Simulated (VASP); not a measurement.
OSZICAR of a VASP run on PbI₂ (1T layered):

**OSZICAR**
```
       N       E                     dE             d eps       ncg     rms          rms(c)
RMM:   1     0.235105360572E+03    0.23511E+03   -0.86272E+03   432   0.993E+02
RMM:   2     0.225677299392E+01   -0.23285E+03   -0.29819E+03   432   0.307E+02
RMM:   3     0.134937188615E+02    0.11237E+02   -0.46420E+02   432   0.189E+02
RMM:   4    -0.282517875964E+01   -0.16319E+02   -0.14163E+02   432   0.113E+02
RMM:   5    -0.714582758653E+01   -0.43206E+01   -0.78591E+01   432   0.960E+01
RMM:   6    -0.830391385445E+01   -0.11581E+01   -0.46118E+01   432   0.690E+01
RMM:   7    -0.862253056559E+01   -0.31862E+00   -0.27146E+01   432   0.531E+01
RMM:   8    -0.873938634051E+01   -0.11686E+00   -0.15697E+01   432   0.388E+01
RMM:   9    -0.857515905302E+01    0.16423E+00   -0.70500E+00  1268   0.290E+01
RMM:  10    -0.871951858571E+01   -0.14436E+00   -0.11255E+00  1301   0.580E+00
RMM:  11    -0.873677126174E+01   -0.17253E-01   -0.15899E-01  1395   0.224E+00
RMM:  12    -0.873935161865E+01   -0.25804E-02   -0.22871E-02  1309   0.723E-01    0.361E+00
RMM:  13    -0.856226128453E+01    0.17709E+00   -0.28176E-01  1291   0.295E+00    0.237E+00
RMM:  14    -0.855770071342E+01    0.45606E-02   -0.12777E-01  1191   0.173E+00    0.104E+00
RMM:  15    -0.855945828041E+01   -0.17576E-02   -0.18379E-02  1023   0.174E+00    0.135E-01
RMM:  16    -0.855905092490E+01    0.40736E-03   -0.34951E-03  1195   0.713E-01    0.516E-02
RMM:  17    -0.855919170211E+01   -0.14078E-03   -0.11239E-03  1228   0.257E-01    0.305E-02
RMM:  18    -0.855919263934E+01   -0.93723E-06   -0.19889E-04  1207   0.150E-01    0.126E-02
RMM:  19    -0.855920049984E+01   -0.78605E-05   -0.54119E-05  1242   0.619E-02    0.780E-03
RMM:  20    -0.855920127844E+01   -0.77861E-06   -0.17755E-05  1103   0.457E-02    0.336E-03
RMM:  21    -0.855920095856E+01    0.31988E-06   -0.49817E-06   837   0.231E-02
   1 F= -.85592010E+01 E0= -.85592010E+01  d E =-.475349E-12
```

Task: Which electronic solver shows in the log?

Result: It is RMM-DIIS (ALGO = Fast or VeryFast). The INCAR had ALGO = VeryFast.

Task: Can the final energy be trusted as converged?

Result: The run converged. It stopped with EDIFF = 1E-6, NELM = 100 (PBE GGA, plane waves, VASP's PBE PAW potentials (set 64)).

The compound is PbI2 in the 1T layered structure. The cell was not relaxed at this level. The run is one of a series of settings (ALGO = VeryFast against the base run), some of them coarse on purpose.
